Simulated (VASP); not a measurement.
# LaS2 (R3m) in VASP: single point with PBEsol

Aim: the single point of LaS2 with PBEsol.

Program: VASP 6.6.1. These are calculated values, not measurements. Logs are shortened: lines on timing, memory, paths and dates and some standing lists are left out, and cuts for length are marked.

## 1. The cell of the first run

The structure is trigonal, space group R3m (No. 160). The conventional cell has a = 4.757 Å, b = 4.757 Å, c = 11.667 Å, α = 90.00°, β = 90.00°, γ = 120.00°. Within 3.6 Å of La (site symmetry 3m) lie 8 S at 2.72 to 2.99 Å. S (site symmetry 3m) has 4 La at 2.91 to 2.92 Å and 6 S at 3.25 to 3.49 Å within 3.8 Å. S (site symmetry 3m) has 4 La at 2.72 to 2.99 Å and 6 S at 3.25 to 3.49 Å within 3.6 Å.

## 2. Single point, PBEsol (atom 3 (S) moved 0.2 Å along z)

Input file INCAR:

```
SYSTEM = LaS2
  PREC = Accurate
  ENCUT = 520
  EDIFF = 1E-7
  ISMEAR = 0
  SIGMA = 0.05
  LREAL = .FALSE.
  LASPH = .TRUE.
  NELM = 60
  ALGO = Normal
  ISIF = 2
  LWAVE = .FALSE.
  LCHARG = .FALSE.
  GGA = PS
  NBANDS = 18
```

Input file KPOINTS:

```
Automatic mesh
0
G
  8 8 8
  0 0 0
```

Input file POSCAR:

```
LaS2
1.0
    2.3782582526      1.3730880423      3.8888781158
   -2.3782582526      1.3730880423      3.8888781158
    0.0000000000     -2.7461760847      3.8888781158
La S
1 2
Direct
    0.0000000000      0.0000000000      0.0000000000
    0.2498612488      0.2498612488      0.2498612488
    0.7672816558      0.7672816558      0.7672816558
```

Potentials or basis: VASP PAW PBE potentials, release 64 (La, S).

On the command line:

```
$ cat potpaw_PBE.64/La/POTCAR potpaw_PBE.64/S/POTCAR > POTCAR
$ mpirun -np 1 vasp_std > vasp.out
```

OUTCAR:

```text
SYSTEM = LaS2
   PREC = Accurate
   ENCUT = 520
   EDIFF = 1E-7
   ISMEAR = 0
   LREAL = .FALSE.
   LASPH = .TRUE.
   NELM = 60
   ISIF = 2
   GGA = PS

 ion  position               nearest neighbor table
   1  0.000  0.000  0.000-   3 2.72   2 2.91   2 2.91   2 2.91   2 2.92   3 2.99   3 2.99   3 2.99

   2  0.250  0.250  0.250-   1 2.91   1 2.91   1 2.91   1 2.92
   3  0.767  0.767  0.767-   1 2.72   1 2.99   1 2.99   1 2.99

  LATTYP: Found a trigonal (rhomboedric) cell.
 ALAT       =     4.7607621331
 COS(alpha) =     0.5008913982

  Lattice vectors:

 A1 = (   2.3782582526,   1.3730880423,   3.8888781158)
 A2 = (  -2.3782582526,   1.3730880423,   3.8888781158)
 A3 = (   0.0000000000,  -2.7461760847,   3.8888781158)

Analysis of symmetry for initial positions (statically):
=====================================================================
 Subroutine PRICEL returns:
 Original cell was already a primitive cell.

 Routine SETGRP: Setting up the symmetry group for a
 trigonal (rhombohedral) supercell.

 Subroutine GETGRP returns: Found  6 space group operations
 (whereof  6 operations were pure point group operations)
 out of a pool of 12 trial point group operations.

The static configuration has the point symmetry C_3v.

Analysis of symmetry for dynamics (positions and initial velocities):
=====================================================================
 Subroutine PRICEL returns:
 Original cell was already a primitive cell.

 Routine SETGRP: Setting up the symmetry group for a
 trigonal (rhombohedral) supercell.

 Subroutine GETGRP returns: Found  6 space group operations
 (whereof  6 operations were pure point group operations)
 out of a pool of 12 trial point group operations.

The dynamic configuration has the point symmetry C_3v.

 Subroutine INISYM returns: Found  6 space group operations
 (whereof  6 operations are pure point group operations),
 and found     1 'primitive' translations

----------------------------------------------------------------------------------------

                                     Primitive cell

  volume of cell :      76.1961

  direct lattice vectors                    reciprocal lattice vectors
     2.378258253  1.373088042  3.888878116     0.210237891  0.121380903  0.085714523
    -2.378258253  1.373088042  3.888878116    -0.210237891  0.121380903  0.085714523
     0.000000000 -2.746176085  3.888878116     0.000000000 -0.242761806  0.085714523

  length of vectors
     4.760762133  4.760762133  4.760762133     0.257449556  0.257449556  0.257449556

  position of ions in fractional coordinates (direct lattice)
     0.000000000  0.000000000  0.000000000
     0.249861249  0.249861249  0.249861249
     0.767281656  0.767281656  0.767281656

  ion indices of the primitive-cell ions
   primitive index   ion index
                 1           1
                 2           2
                 3           3

----------------------------------------------------------------------------------------

 KPOINTS: Automatic mesh

Automatic generation of k-mesh.
 Grid dimensions read from file:
 generate k-points for:    8    8    8

 Generating k-lattice:

  Cartesian coordinates                     Fractional coordinates (reciprocal lattice)
     0.026279736  0.015172613  0.010714315     0.125000000  0.000000000  0.000000000
    -0.026279736  0.015172613  0.010714315     0.000000000  0.125000000  0.000000000
     0.000000000 -0.030345226  0.010714315     0.000000000  0.000000000  0.125000000

  Length of vectors
     0.032181195  0.032181195  0.032181195

  Shift w.r.t. Gamma in fractional coordinates (k-lattice)
     0.000000000  0.000000000  0.000000000

 Subroutine IBZKPT returns following result:
 ===========================================

 Found     65 irreducible k-points:

 Following reciprocal coordinates:
            Coordinates               Weight
  0.000000  0.000000  0.000000      1.000000
  0.125000 -0.000000  0.000000      6.000000
  0.250000 -0.000000  0.000000      6.000000
  0.375000  0.000000  0.000000      6.000000
  0.500000 -0.000000  0.000000      3.000000
  0.125000  0.125000  0.000000      6.000000
[... 16 lines left out ...]
  0.250000  0.125000  0.125000      6.000000
  0.375000  0.125000  0.125000      6.000000
 [... further k-points ...]
   k-points           NKPTS =     65   k-points in BZ     NKDIM =     65   number of bands    NBANDS=     18
   number of dos      NEDOS =    301   number of ions     NIONS =      3
   total plane-waves  NPLWV =  46656
   dimension x,y,z NGX =    36 NGY =   36 NGZ =   36
   dimension x,y,z NGXF=    72 NGYF=   72 NGZF=   72
   ions per type =               1   2
   NGX,Y,Z   is equivalent  to a cutoff of  12.57, 12.57, 12.57 a.u.
   NGXF,Y,Z  is equivalent  to a cutoff of  25.14, 25.14, 25.14 a.u.
 SYSTEM =  LaS2
   PREC   = accura    normal or accurate (medium, high low for compatibility)
   ISTART =      0    job   : 0-new  1-cont  2-samecut
   ICHARG =      2    charge: 1-file 2-atom 10-const
   ISPIN  =      1    spin polarized calculation?
   LNONCOLLINEAR =      F non collinear calculations
   LSORBIT =      F    spin-orbit coupling
   LASPH  =      T    aspherical Exc in radial PAW
   ENCUT  =  520.0 eV  38.22 Ry    6.18 a.u.   8.85  8.85  8.85*2*pi/ulx,y,z
   NELM   =     60;   NELMIN=  2; NELMDL= -5     # of ELM steps
   EDIFF  = 0.1E-06   stopping-criterion for ELM
   LREAL  =      F    real-space projection
   EDIFFG = 0.1E-05   stopping-criterion for IOM
   NSW    =      0    number of steps for IOM
   IBRION =     -1    ionic relax: 0-MD 1-quasi-New 2-CG
   NFREE  =      0    steps in history (QN), initial steepest desc. (CG)
   ISIF   =      2    stress and relaxation
   ISYM   =      2    0-nonsym 1-usesym 2-fastsym
   POTIM  = 0.5000    time-step for ionic-motion
   TEBEG  =    0.0;   TEEND  =   0.0 temperature during run
   PSTRESS=    0.0 pullay stress
   NELECT =      23.0000    total number of electrons
   NUPDOWN=      -1.0000    fix difference up-down
   EMIN   =  10.00;   EMAX   =-10.00  energy-range for DOS
   EFERMI =   0.00;   METHOD = LEGACY
   ISMEAR =     0;   SIGMA  =   0.05  broadening in eV -4-tet -1-fermi 0-gaus
   EFERMI_NEDOS =   21; number of points for ismear=-14 and -15
   IALGO  =     38    algorithm
   IMIX   =      4    mixing-type and parameters
     AMIX     =   0.40;   BMIX     =  1.00
     AMIX_MAG =   1.60;   BMIX_MAG =  1.00
  volume/ion in A,a.u.               =      25.40       171.40
  Fermi-wavevector in a.u.,A,eV,Ry     =   1.098179  2.075257 16.408586  1.205997
  Thomas-Fermi vector in A             =   2.234552
   LORBIT       =      0    0 simple, 1 ext, 2 COOP (PROOUT), +10 PAW based schemes
   GGA     = PS    functional components
   LHFCALC =     F    Hartree Fock is set to
   AEXX    =    0.0000 exact exchange contribution
   IVDW    =     0    specifies the selected vdW correction
   LEPSILON=     F    determine dielectric tensor
   LRPA    =     F    only Hartree local field effects (RPA)
 non-spin polarized calculation
 Gauss-broadening in eV      SIGMA  =   0.05
  energy-cutoff  :      520.00
  volume of cell :       76.20
 maximum number of plane-waves:      2085
   NGX = 17   NGY = 17   NGZ = 17

 number of electron      22.9999999 magnetization

 Free energy of the ion-electron system (eV)
  ---------------------------------------------------
  ext. energy  EPLUGINS =         0.00000000
  ---------------------------------------------------
  free energy    TOTEN  =       -18.63639608 eV

  energy without entropy =      -18.62915618  energy(sigma->0) =      -18.63277613

 E-fermi :   4.8193     XC(G=0):  -9.5978

 val. band max:        4.8045949950   @ k =  -0.2500  -0.2500   0.1250
 cond. band min:       4.8324771296   @ k =  -0.3750   0.3750   0.2500
 fundamental gap:      0.0278821346
 Fermi energy:         4.8192509471

 k-point     1 :       0.0000    0.0000    0.0000
  band No.  band energies     occupation
      1     -26.2250      2.00000
      2     -10.0736      2.00000
      3      -9.9525      2.00000
      4      -9.9525      2.00000
      5      -7.1633      2.00000
      6      -5.4059      2.00000
[... 10 lines left out ...]
     17       8.7569      0.00000
     18       8.9448      0.00000

 k-point     2 :       0.1250   -0.0000    0.0000
  band No.  band energies     occupation
      1     -26.2224      2.00000
      2     -10.1230      2.00000
      3     -10.0230      2.00000
      4      -9.9592      2.00000
      5      -6.9851      2.00000
      6      -5.4937      2.00000
[... 10 lines left out ...]
     17       8.7746      0.00000
     18       8.9246      0.00000

 k-point     3 :       0.2500   -0.0000    0.0000
  band No.  band energies     occupation
      1     -26.2161      2.00000
      2     -10.3242      2.00000
      3     -10.0697      2.00000
      4      -9.9754      2.00000
      5      -6.6511      2.00000
      6      -5.6112      2.00000
[... 10 lines left out ...]
     17       8.7665      0.00000
     18       8.8103      0.00000

 k-point     4 :       0.3750    0.0000    0.0000
  band No.  band energies     occupation
      1     -26.2097      2.00000
      2     -10.5092      2.00000
      3     -10.0937      2.00000
      4      -9.9914      2.00000
      5      -6.5231      2.00000
      6      -5.5079      2.00000
[... 375 lines left out ...]
      4      -9.9607      2.00000
      5      -6.9276      2.00000
      6      -5.5187      2.00000
[... 10 lines left out ...]
     17       8.7650      0.00000
     18       8.9334      0.00000

 k-point    23 :       0.2500    0.1250    0.1250
  band No.  band energies     occupation
      1     -26.2181      2.00000
      2     -10.3239      2.00000
      3     -10.0192      2.00000
      4      -9.9650      2.00000
      5      -6.6629      2.00000
      6      -5.6358      2.00000
[... 10 lines left out ...]
     17       8.7771      0.00000
     18       8.8872      0.00000

 k-point    24 :       0.3750    0.1250    0.1250
  band No.  band energies     occupation
      1     -26.2118      2.00000
      2     -10.4606      2.00000
      3     -10.1105      2.00000
      4      -9.9812      2.00000
      5      -6.3905      2.00000
      6      -5.6747      2.00000
[... 10 lines left out ...]
     17       8.7735      0.00000
     18       8.7916      0.00000

 [... further k-points ...]

------------------------ aborting loop because EDIFF is reached ----------------------------------------

  FORCE on cell =-STRESS in cart. coord.  units (eV):
  Direction    XX          YY          ZZ          XY          YZ          ZX
  --------------------------------------------------------------------------------------
  -------------------------------------------------------------------------------------
  Total       -0.4937146     -0.4937146      1.7706310      0.0000000     -0.0000000      0.0000000
  in kB      -10.3813436    -10.3813436     37.2310835      0.0000000     -0.0000000      0.0000000
  external PRESSURE =       5.4894654 kB  Pullay stress =       0.0000000 kB

 VOLUME and BASIS-vectors are now :
 -----------------------------------------------------------------------------
  energy-cutoff  :      520.00
  volume of cell :       76.20
      direct lattice vectors                 reciprocal lattice vectors
     2.378258253  1.373088042  3.888878116     0.210237891  0.121380903  0.085714523
    -2.378258253  1.373088042  3.888878116    -0.210237891  0.121380903  0.085714523
     0.000000000 -2.746176085  3.888878116     0.000000000 -0.242761806  0.085714523

 POSITION                                       TOTAL-FORCE (eV/Angst)
 -----------------------------------------------------------------------------------
      0.00000      0.00000      0.00000         0.000000     -0.000000      0.633574
      0.00000     -0.00000      2.91504         0.000000     -0.000000      0.395539
      0.00000     -0.00000      8.95159         0.000000      0.000000     -1.029114
 -----------------------------------------------------------------------------------
    total drift:                               -0.000000     -0.000000     -0.000235

  FREE ENERGIE OF THE ION-ELECTRON SYSTEM (eV)
  ---------------------------------------------------
  free  energy   TOTEN  =       -18.6363960808 eV

  energy  without entropy=      -18.6291561842  energy(sigma->0) =      -18.63277613
```

Wall time 3 min (1 thread of Intel Xeon Platinum 8175M at 2.50GHz (Skylake/Cascade Lake), shared host); peak memory 0.28 GiB.

Results:

| Property | Result |
| --- | --- |
| Free energy | -18.6364 eV |
| Pressure | 0.5 GPa |
| Largest force | 1.029 eV/Å |
| Band gap on the k mesh | zero (an odd number of electrons rules out a gap without spin polarisation) |

Forces in eV/Å, atoms in the order of the input:
```
La   0.000  0.000  0.634
S    0.000  0.000  0.396
S    0.000  0.000 -1.029
```

Stress tensor (GPa, compression positive):
```
-1.04  0.00  0.00
 0.00 -1.04  0.00
 0.00  0.00  3.72
```

Levels at points of the mesh, in eV from the Fermi level:
```csv
k point,band 9,band 10,band 11,band 12,band 13,band 14,band 15,band 16
"(0.00, 0.00, 0.00)",-3.20,-0.04,-0.04,0.17,3.05,3.05,3.94,3.94
"(0.50, 0.00, 0.00)",-1.50,-1.35,-0.89,-0.64,3.50,3.71,3.78,3.80
"(0.50, 0.50, 0.00)",-1.87,-0.65,-0.25,0.42,3.27,3.51,3.77,3.77
"(0.50, 0.50, 0.50)",-1.71,-1.23,-1.18,-1.18,3.44,3.73,3.73,3.81
```

Caveat: the cell differs from its parent crystal (atom 3 (S) moved 0.2 Å along z); the PAW data sets were made with another functional, which shifts forces and pressure a little; spin-orbit coupling is left out, which moves the levels of the heavy elements.
